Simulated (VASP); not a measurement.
Level of theory: r2SCAN meta-GGA, VASP's PBE PAW potentials (set 64) (plane waves; VASP).

Gaps are without spin-orbit coupling.

The volume per atom comes out as 17.27 Å³/atom, the band gap (over mesh and band path) comes out as 3.75 eV and the smallest direct gap (over mesh and band path) is 3.85 eV.

Problem. Which relaxed crystal gives these values?
(A) MgO6Sb2, P4_2/mnm (136)
(B) Al2O3, R3m (160)
(C) B6As, R-3m (166)
(D) SrO, Fm-3m (225)

Solution. D, SrO, Fm-3m (225)
